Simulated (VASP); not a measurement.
All values below come from PBE GGA, VASP's PBE PAW potentials (set 64) (plane waves; VASP).

The input files of a VASP run:

**KPOINTS**
```
Automatic mesh
0
Gamma
6 6 6
0 0 0
```

INCAR:
```
SYSTEM = Al3Sc
PREC = Accurate
ENCUT = 400
EDIFF = 1E-6
NELM = 100
ALGO = Normal
LREAL = .FALSE.
LASPH = .TRUE.
ISMEAR = 1
SIGMA = 0.1
GGA = PE
LMAXMIX = 4
LWAVE = .FALSE.
LCHARG = .FALSE.
ISIF = 2
IBRION = 2
NSW = 40
EDIFFG = -0.01
```

### POSCAR
```
Al3Sc
1.0
  4.1820000000   0.0000000000   0.0000000000
  0.0000000000   4.1820000000   0.0000000000
  0.0000000000   0.0000000000   4.1820000000
Sc Al
1 3
Cart
  0.1200000000   0.0499999999   0.0000000000
  0.0000000000   2.0910000000   2.0910000000
  2.0910000000   0.0000000000   2.0910000000
  2.0910000000   2.0910000000   0.0000000000
```

POTCAR, in this order: Sc_sv Al (PBE.64 set). Program: vasp_std.

Output of the run:

File OSZICAR:
```
       N       E                     dE             d eps       ncg     rms          rms(c)
DAV:   1     0.947387151169E+02    0.94739E+02   -0.73462E+03  2256   0.104E+03
DAV:   2    -0.135432235546E+02   -0.10828E+03   -0.10657E+03  2288   0.331E+02
DAV:   3    -0.201004490335E+02   -0.65572E+01   -0.61966E+01  3440   0.637E+01
DAV:   4    -0.202332404587E+02   -0.13279E+00   -0.13234E+00  3180   0.991E+00
DAV:   5    -0.202367205415E+02   -0.34801E-02   -0.34781E-02  3310   0.157E+00    0.799E+00
DAV:   6    -0.192318552193E+02    0.10049E+01   -0.52886E+00  3774   0.255E+01    0.272E+00
DAV:   7    -0.191837932656E+02    0.48062E-01   -0.12069E-01  3002   0.321E+00    0.164E+00
DAV:   8    -0.191598805486E+02    0.23913E-01   -0.42703E-02  3416   0.183E+00    0.235E-01
DAV:   9    -0.191594828941E+02    0.39765E-03   -0.38533E-03  2924   0.670E-01    0.104E-01
DAV:  10    -0.191594128326E+02    0.70061E-04   -0.29411E-04  3692   0.190E-01    0.658E-02
DAV:  11    -0.191594148260E+02   -0.19934E-05   -0.57357E-05  3286   0.871E-02    0.297E-02
DAV:  12    -0.191594071398E+02    0.76862E-05   -0.48207E-05  3798   0.863E-02    0.705E-03
DAV:  13    -0.191594069519E+02    0.18787E-06   -0.19862E-06  1978   0.148E-02
   1 F= -.19159407E+02 E0= -.19157381E+02  d E =-.191594E+02
       N       E                     dE             d eps       ncg     rms          rms(c)
DAV:   1    -0.191677355989E+02   -0.83285E-02   -0.11233E+01  2728   0.776E+01    0.352E-01
DAV:   2    -0.192106778808E+02   -0.42942E-01   -0.46502E-01  2424   0.656E+00    0.135E-01
DAV:   3    -0.192119690543E+02   -0.12912E-02   -0.19230E-02  3654   0.120E+00    0.869E-02
DAV:   4    -0.192119633688E+02    0.56856E-05   -0.10858E-03  3422   0.365E-01    0.333E-02
DAV:   5    -0.192119528549E+02    0.10514E-04   -0.10227E-04  3648   0.117E-01    0.191E-02
DAV:   6    -0.192119560544E+02   -0.31995E-05   -0.30517E-05  3714   0.690E-02    0.840E-03
DAV:   7    -0.192119557214E+02    0.33299E-06   -0.69302E-06  2926   0.300E-02
   2 F= -.19211956E+02 E0= -.19210020E+02  d E =-.525488E-01
       N       E                     dE             d eps       ncg     rms          rms(c)
DAV:   1    -0.191992122939E+02    0.12744E-01   -0.68322E+00  2792   0.606E+01    0.269E-01
DAV:   2    -0.192237646277E+02   -0.24552E-01   -0.26571E-01  2484   0.492E+00    0.978E-02
DAV:   3    -0.192245192883E+02   -0.75466E-03   -0.11562E-02  3562   0.937E-01    0.576E-02
DAV:   4    -0.192245254176E+02   -0.61293E-05   -0.45571E-04  3310   0.221E-01    0.211E-02
DAV:   5    -0.192245267472E+02   -0.13296E-05   -0.36899E-05  3466   0.695E-02    0.129E-02
DAV:   6    -0.192245289332E+02   -0.21860E-05   -0.27335E-06  2468   0.221E-02    0.458E-03
DAV:   7    -0.192245289867E+02   -0.53431E-07   -0.16463E-06  1836   0.236E-02
   3 F= -.19224529E+02 E0= -.19222603E+02  d E =-.651220E-01
       N       E                     dE             d eps       ncg     rms          rms(c)
DAV:   1    -0.192252738204E+02   -0.74489E-03   -0.28604E-02  2916   0.369E+00    0.226E-02
DAV:   2    -0.192253866329E+02   -0.11281E-03   -0.13039E-03  2758   0.358E-01    0.975E-03
DAV:   3    -0.192253885043E+02   -0.18713E-05   -0.53085E-05  3516   0.695E-02    0.704E-03
DAV:   4    -0.192253886556E+02   -0.15138E-06   -0.18699E-06  2364   0.167E-02
   4 F= -.19225389E+02 E0= -.19223464E+02  d E =-.859669E-03
       N       E                     dE             d eps       ncg     rms          rms(c)
DAV:   1    -0.192258147611E+02   -0.42626E-03   -0.13471E-01  2922   0.801E+00    0.503E-02
DAV:   2    -0.192263427658E+02   -0.52800E-03   -0.61358E-03  2756   0.779E-01    0.212E-02
DAV:   3    -0.192263520058E+02   -0.92400E-05   -0.25074E-04  3550   0.150E-01    0.152E-02
DAV:   4    -0.192263527597E+02   -0.75393E-06   -0.97915E-06  2816   0.354E-02
   5 F= -.19226353E+02 E0= -.19224429E+02  d E =-.182377E-02
       N       E                     dE             d eps       ncg     rms          rms(c)
DAV:   1    -0.192263603060E+02   -0.83002E-05   -0.10252E-02  2940   0.221E+00    0.138E-02
DAV:   2    -0.192264005808E+02   -0.40275E-04   -0.46762E-04  2798   0.213E-01    0.632E-03
DAV:   3    -0.192264013642E+02   -0.78342E-06   -0.18673E-05  3506   0.413E-02    0.445E-03
DAV:   4    -0.192264014599E+02   -0.95673E-07   -0.58958E-07  1804   0.985E-03
   6 F= -.19226401E+02 E0= -.19224478E+02  d E =-.187247E-02
```

File OUTCAR:
```
------------------------ aborting loop because EDIFF is reached ----------------------------------------
  FORCE on cell =-STRESS in cart. coord.  units (eV):
  Direction    XX          YY          ZZ          XY          YZ          ZX
  --------------------------------------------------------------------------------------
  Total       -1.9431145     -1.9426567     -1.9425965     -0.0000185      0.0000000      0.0000000
  in kB      -42.5654159    -42.5553893    -42.5540688     -0.0004054      0.0000000      0.0000000
  external PRESSURE =     -42.5582913 kB  Pullay stress =       0.0000000 kB
  volume of cell :       73.14
      direct lattice vectors                 reciprocal lattice vectors
     4.182000000  0.000000000  0.000000000     0.239120038  0.000000000  0.000000000
     0.000000000  4.182000000  0.000000000     0.000000000  0.239120038  0.000000000
     0.000000000  0.000000000  4.182000000     0.000000000  0.000000000  0.239120038
 POSITION                                       TOTAL-FORCE (eV/Angst)
 -----------------------------------------------------------------------------------
      0.03004      0.01318      0.00000         0.000276     -0.007701      0.000000
      0.02984      2.10319      2.09100         0.000626      0.003971      0.000000
      2.12107      0.01250      2.09100        -0.000515     -0.000540      0.000000
      2.12105      2.10313      0.00000        -0.000388      0.004270      0.000000
 -----------------------------------------------------------------------------------
    total drift:                                0.000369      0.000135      0.000001
  FREE ENERGIE OF THE ION-ELECTRON SYSTEM (eV)
  ---------------------------------------------------
  free  energy   TOTEN  =       -19.2264014599 eV

  energy  without entropy=      -19.2206302454  energy(sigma->0) =      -19.22447772

 reached required accuracy - stopping structural energy minimisation
```
(Selected blocks of OUTCAR.)

File CONTCAR:
```
Al3Sc
   1.00000000000000
     4.1820000000000004    0.0000000000000000    0.0000000000000000
     0.0000000000000000    4.1820000000000004    0.0000000000000000
     0.0000000000000000    0.0000000000000000    4.1820000000000004
  Sc              Al
     1     3
Direct
     0.0071843207404882    0.0031516223030752    0.0000000000000000
     0.0071341509547683    0.5029148203796709    0.5000000000000000
     0.5071908823374482    0.0029884754038825    0.5000000000000000
     0.5071850505672985    0.5029010838133748    0.0000000000000000
```

### OUTCAR
```
 val. band max:        6.7692883279   @ k =   0.5000   0.3333   0.1667

 cond. band min:       6.7992374377   @ k =   0.1667   0.0000   0.1667


 Fermi energy:         6.7810707950

 k-point     1 :       0.0000    0.0000    0.0000
  band No.  band energies     occupation
      1     -42.5406      2.00000
      2     -21.2220      2.00000
      3     -21.2220      2.00000
      4     -21.2220      2.00000
      5      -3.0013      2.00000
      6       4.1192      2.00000
      7       4.1192      2.00000
      8       4.9013      2.00000
      9       4.9013      2.00000
     10       4.9013      2.00000
     11       7.9303     -0.00000
     12       7.9303     -0.00000
     13       7.9303     -0.00000
     14       7.9522     -0.00000

 k-point     2 :       0.1667    0.0000    0.0000
  band No.  band energies     occupation
      1     -42.5402      2.00000
      2     -21.2278      2.00000
      3     -21.2215      2.00000
      4     -21.2215      2.00000
      5      -2.7596      2.00000
      6       2.6158      2.00000
      7       4.3179      2.00000
      8       4.9438      2.00000
      9       4.9438      2.00000
     10       5.8575      2.00000
     11       7.7946     -0.00000
     12       7.7946     -0.00000
     13       7.9981     -0.00000
     14       8.8074      0.00000

 k-point     3 :       0.0000    0.1667    0.0000
  band No.  band energies     occupation
      1     -42.5402      2.00000
      2     -21.2278      2.00000
      3     -21.2215      2.00000
      4     -21.2215      2.00000
      5      -2.7596      2.00000
      6       2.6158      2.00000
      7       4.3179      2.00000
      8       4.9438      2.00000
      9       4.9438      2.00000
     10       5.8575      2.00000
     11       7.7946     -0.00000
     12       7.7946     -0.00000
     13       7.9981     -0.00000
     14       8.8074      0.00000

 k-point     4 :       0.0000    0.0000    0.1667
  band No.  band energies     occupation
...
```

The compound is Al3Sc in the L1_2 structure. In the starting cell atoms are displaced from their ideal sites. This run relaxes the ions in a fixed cell. Symmetry was kept, so distortions that lower it aren't found.
